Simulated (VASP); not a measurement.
# GaSbI2 in VASP: single point with PBE

Aim: the single point of GaSbI2 with PBE.

Program: VASP 6.6.1. These are calculated values, not measurements. Logs are shortened: lines on timing, memory, paths and dates and some standing lists are left out, and cuts for length are marked.

### Step 1. The cell of the first run

The cell holds a slab with vacuum, 4 atoms: a = 4.581 Å, b = 4.581 Å, c = 18.990 Å, α = 90.00°, β = 90.00°, γ = 120.00°.

### Step 2. Single point, PBE, non-collinear spin, zero start, spin-orbit coupling

The input, INCAR:

```
SYSTEM = GaSbI2
ALGO     = Normal         ! electronic algorithm
EDIFF    = 1E-6           ! SCF threshold, eV
ENCUT    = 520            ! plane-wave cutoff, eV
GGA      = PE             ! functional
GGA_COMPAT= .False.      
ISIF     = 2              ! what is computed and relaxed
ISMEAR   = -1             ! smearing method
LASPH    = .True.         ! aspherical terms in the spheres
LCHARG   = .True.         ! write CHGCAR
LNONCOLLINEAR= .True.         ! non-collinear magnetism
LORBIT   = 11             ! projections on sites
LORBMOM  = .True.       
LREAL    = .False.        ! projectors in reciprocal space
LSORBIT  = .True.         ! spin-orbit coupling
LVHAR    = .True.       
LWAVE    = .False.        ! write WAVECAR
MAGMOM   = 0 0 0 0 0 0 0 0 0 0 0 0 ! initial moments
NBANDS   = 46             ! bands
NELM     = 150            ! most SCF steps
PREC     = Accurate       ! precision mode
SIGMA    = 0.05           ! smearing width, eV
```

The input, KPOINTS:

```
k-points
0
Gamma
  5 5 1
  0 0 0
```

The input, POSCAR:

```
GaSbI2
1.0
    4.5805352037     -0.0000002862      0.0000000000
   -2.2902673540      3.9668599924      0.0000000000
    0.0000000000      0.0000000000     18.9900000000
Ga Sb I
1 1 2
Direct
    0.3333333333      0.6666666667      0.5219950065
    0.6666666667      0.3333333333      0.4829827497
    0.3333333333      0.6666666667      0.6562237353
    0.6666666667      0.3333333333      0.3387985084
```

Potentials or basis: VASP PAW PBE potentials, release 64 (Ga_d, Sb, I).

Command:

```bash
$ cat potpaw_PBE.64/Ga_d/POTCAR potpaw_PBE.64/Sb/POTCAR potpaw_PBE.64/I/POTCAR > POTCAR
$ mpirun -np 1 vasp_ncl > vasp.out
```

OUTCAR:

```text
SYSTEM = GaSbI2
   EDIFF = 1E-6
   ENCUT = 520
   GGA = PE
   ISIF = 2
   ISMEAR = -1
   LASPH = .True.
   LNONCOLLINEAR = .True.
   LORBIT = 11
   LREAL = .False.
   LSORBIT = .True.
   NELM = 150
   PREC = Accurate

 ion  position               nearest neighbor table
   1  0.333  0.667  0.522-   3 2.55   2 2.75   2 2.75   2 2.75
   2  0.667  0.333  0.483-   4 2.74   1 2.75   1 2.75   1 2.75
   3  0.333  0.667  0.656-   1 2.55
   4  0.667  0.333  0.339-   2 2.74

  LATTYP: Found a hexagonal cell.
 ALAT       =     4.5805352037
 C/A-ratio  =     4.1458037446

  Lattice vectors:

 A1 = (   4.5805352037,  -0.0000002862,   0.0000000000)
 A2 = (  -2.2902673540,   3.9668599924,   0.0000000000)
 A3 = (   0.0000000000,   0.0000000000,  18.9900000000)

Analysis of symmetry for initial positions (statically):
=====================================================================
 Subroutine PRICEL returns:
 Original cell was already a primitive cell.

 Routine SETGRP: Setting up the symmetry group for a
 hexagonal supercell.

 Subroutine GETGRP returns: Found  6 space group operations
 (whereof  6 operations were pure point group operations)
 out of a pool of 24 trial point group operations.

The static configuration has the point symmetry C_3v.

Analysis of symmetry for dynamics (positions and initial velocities):
=====================================================================
 Subroutine PRICEL returns:
 Original cell was already a primitive cell.

 Routine SETGRP: Setting up the symmetry group for a
 hexagonal supercell.

 Subroutine GETGRP returns: Found  6 space group operations
 (whereof  6 operations were pure point group operations)
 out of a pool of 24 trial point group operations.

The dynamic configuration has the point symmetry C_3v.

Analysis of structural, dynamic, and magnetic symmetry:
=====================================================================
 Subroutine PRICEL returns:
 Original cell was already a primitive cell.

 Routine SETGRP: Setting up the symmetry group for a
 hexagonal supercell.

 Subroutine GETGRP returns: Found  6 space group operations
 (whereof  6 operations were pure point group operations)
 out of a pool of 24 trial point group operations.

The overall configuration has the point symmetry C_3v.

 Subroutine INISYM returns: Found  6 space group operations
 (whereof  6 operations are pure point group operations),
 and found     1 'primitive' translations

----------------------------------------------------------------------------------------

                                     Primitive cell

  volume of cell :     345.0548

  direct lattice vectors                    reciprocal lattice vectors
     4.580535204 -0.000000286  0.000000000     0.218315108  0.126044268  0.000000000
    -2.290267354  3.966859992  0.000000000     0.000000016  0.252088563  0.000000000
     0.000000000  0.000000000 18.990000000     0.000000000  0.000000000  0.052659294

  length of vectors
     4.580535204  4.580535204 18.990000000     0.252088563  0.252088563  0.052659294

  position of ions in fractional coordinates (direct lattice)
     0.333333333  0.666666667  0.521995006
     0.666666667  0.333333333  0.482982750
     0.333333333  0.666666667  0.656223735
     0.666666667  0.333333333  0.338798508

  ion indices of the primitive-cell ions
   primitive index   ion index
                 1           1
                 2           2
                 3           3
                 4           4

----------------------------------------------------------------------------------------

 KPOINTS: k-points

[... 89 lines left out ...]

 number of electron      31.9999994 magnetization       0.0000000     -0.0000000      0.0000000

 Free energy of the ion-electron system (eV)
  ---------------------------------------------------
  ext. energy  EPLUGINS =         0.00000000
  ---------------------------------------------------
  free energy    TOTEN  =       -11.42359904 eV

  energy without entropy =      -11.42208982  energy(sigma->0) =      -11.42284443

 E-fermi :  -1.6187     XC(G=0):  -4.1844

 val. band max:       -1.8561254414   @ k =   0.0000   0.0000   0.0000
 cond. band min:      -1.4536273120   @ k =   0.0000   0.0000   0.0000
 fundamental gap:      0.4024981294
 Fermi energy:        -1.6187282428

 k-point     1 :       0.0000    0.0000    0.0000
  band No.  band energies     occupation
      1     -16.7726      1.00000
      2     -16.7726      1.00000
      3     -16.7585      1.00000
      4     -16.7585      1.00000
      5     -16.3327      1.00000
      6     -16.3327      1.00000
[... 318 lines left out ...]
     43       4.8941      0.00000
     44       4.8979      0.00000
 [bands above 44 left out]

------------------------ aborting loop because EDIFF is reached ----------------------------------------

  FORCE on cell =-STRESS in cart. coord.  units (eV):
  Direction    XX          YY          ZZ          XY          YZ          ZX
  --------------------------------------------------------------------------------------
  -------------------------------------------------------------------------------------
  Total        0.0939223      0.0939223      0.4481039     -0.0000000     -0.0000000      0.0000000
  in kB        0.4361053      0.4361053      2.0806607     -0.0000000     -0.0000000      0.0000000
  external PRESSURE =       0.9842905 kB  Pullay stress =       0.0000000 kB

 VOLUME and BASIS-vectors are now :
 -----------------------------------------------------------------------------
  energy-cutoff  :      520.00
  volume of cell :      345.05
      direct lattice vectors                 reciprocal lattice vectors
     4.580535204 -0.000000286  0.000000000     0.218315108  0.126044268  0.000000000
    -2.290267354  3.966859992  0.000000000     0.000000016  0.252088563  0.000000000
     0.000000000  0.000000000 18.990000000     0.000000000  0.000000000  0.052659294

 POSITION                                       TOTAL-FORCE (eV/Angst)
 -----------------------------------------------------------------------------------
      0.00000      2.64457      9.91269         0.000000     -0.000000     -0.074316
      2.29027      1.32229      9.17184        -0.000000      0.000000      0.093023
      0.00000      2.64457     12.46169         0.000000      0.000000      0.076174
      2.29027      1.32229      6.43378         0.000000     -0.000000     -0.094880
 -----------------------------------------------------------------------------------
    total drift:                                0.000000     -0.000000      0.000271

  FREE ENERGIE OF THE ION-ELECTRON SYSTEM (eV)
  ---------------------------------------------------
  free  energy   TOTEN  =       -11.4235990403 eV

  energy  without entropy=      -11.4220898163  energy(sigma->0) =      -11.42284443

 orbital moment (x)

 # of ion     p       d       tot
 ----------------------------------------
  1         0.000  -0.000   0.000
  2        -0.000   0.000  -0.000
  3         0.000  -0.000   0.000
  4         0.000   0.000   0.000
 ----------------------------------------
           -0.000  -0.000  -0.000

 orbital moment (y)

 # of ion     p       d       tot
 ----------------------------------------
  1        -0.000  -0.000  -0.000
  2         0.000   0.000   0.000
  3         0.000  -0.000  -0.000
  4         0.000   0.000   0.000
 ----------------------------------------
           -0.000  -0.000  -0.000

 orbital moment (z)

 # of ion     p       d       tot
 ----------------------------------------
  1        -0.000  -0.000  -0.000
  2         0.000   0.000   0.000
  3         0.000  -0.000  -0.000
  4         0.000   0.000   0.000
 ----------------------------------------
           -0.000  -0.000  -0.000

 Spin-Orbit-Coupling matrix elements

 Ion:    1  E_soc:     -0.0132211
 l=   1
     0.0000000    -0.0015037    -0.0012568
    -0.0015037     0.0000000    -0.0015037
    -0.0012568    -0.0015037     0.0000000
 l=   2
     0.0000000    -0.0001636     0.0000000    -0.0001636    -0.0005883
    -0.0001636     0.0000000    -0.0004807    -0.0001424    -0.0001636
     0.0000000    -0.0004807     0.0000000    -0.0004807     0.0000000
    -0.0001636    -0.0001424    -0.0004807     0.0000000    -0.0001636
    -0.0005883    -0.0001636     0.0000000    -0.0001636     0.0000000
 l=   3
     0.0000000     0.0000000     0.0000000     0.0000000     0.0000000     0.0000000     0.0000000
     0.0000000     0.0000000     0.0000000     0.0000000     0.0000000     0.0000000     0.0000000
     0.0000000     0.0000000     0.0000000     0.0000000     0.0000000     0.0000000     0.0000000
     0.0000000     0.0000000     0.0000000     0.0000000     0.0000000     0.0000000     0.0000000
[... 49 lines left out ...]
 l=   2
     0.0000000    -0.0000027     0.0000000    -0.0000027    -0.0000058
    -0.0000027     0.0000000     0.0000251    -0.0000022    -0.0000027
     0.0000000     0.0000251     0.0000000     0.0000251     0.0000000
    -0.0000027    -0.0000022     0.0000251     0.0000000    -0.0000027
    -0.0000058    -0.0000027     0.0000000    -0.0000027     0.0000000
 l=   3
     0.0000000     0.0000000     0.0000000     0.0000000     0.0000000     0.0000000     0.0000000
     0.0000000     0.0000000     0.0000000     0.0000000     0.0000000     0.0000000     0.0000000
     0.0000000     0.0000000     0.0000000     0.0000000     0.0000000     0.0000000     0.0000000
     0.0000000     0.0000000     0.0000000     0.0000000     0.0000000     0.0000000     0.0000000
     0.0000000     0.0000000     0.0000000     0.0000000     0.0000000     0.0000000     0.0000000
     0.0000000     0.0000000     0.0000000     0.0000000     0.0000000     0.0000000     0.0000000
     0.0000000     0.0000000     0.0000000     0.0000000     0.0000000     0.0000000     0.0000000

 total charge

# of ion       s       p       d       tot
------------------------------------------
    1        0.925   0.673   9.969  11.567
    2        1.174   1.196   0.033   2.403
    3        1.514   2.762   0.014   4.290
    4        1.518   2.740   0.015   4.273
--------------------------------------------------
tot          5.130   7.370  10.032  22.533

 magnetization (x)

# of ion       s       p       d       tot
------------------------------------------
    1       -0.000   0.000   0.000  -0.000
    2       -0.000  -0.000   0.000  -0.000
    3        0.000   0.000  -0.000   0.000
    4        0.000   0.000   0.000   0.000
--------------------------------------------------
tot         -0.000  -0.000   0.000  -0.000

 magnetization (y)

# of ion       s       p       d       tot
------------------------------------------
    1        0.000  -0.000   0.000  -0.000
    2       -0.000   0.000  -0.000  -0.000
    3       -0.000   0.000   0.000  -0.000
    4       -0.000   0.000   0.000  -0.000
--------------------------------------------------
tot         -0.000   0.000   0.000  -0.000

 magnetization (z)

# of ion       s       p       d       tot
------------------------------------------
    1        0.000   0.000   0.000   0.000
    2        0.000   0.000   0.000   0.000
    3        0.000   0.000  -0.000   0.000
    4       -0.000   0.000   0.000   0.000
--------------------------------------------------
tot          0.000   0.000  -0.000   0.000
```

Wall time 5.8 min (1 thread of Intel Xeon 6975P-C (Granite Rapids), shared host); peak memory 1.2 GiB.

What came out:

| Property | Result |
| --- | --- |
| Free energy | -11.4236 eV |
| Largest force | 0.095 eV/Å |
| Net moment | 0.00 μB per cell |
| Valence electrons inside the program's atomic spheres | Ga 11.57; Sb 2.40; I 4.29, 4.27 |

Forces in eV/Å, atoms in the order of the input:
```
Ga   0.000  0.000 -0.074
Sb   0.000  0.000  0.093
I    0.000  0.000  0.076
I    0.000  0.000 -0.095
```

Moments on the atoms (μB; x, y, z):
```
Ga  0.00 0.00 0.00
Sb  0.00 0.00 0.00
I   0.00 0.00 0.00
I   0.00 0.00 0.00
```

Caveat: there is no dipole correction, which matters where the two faces differ.
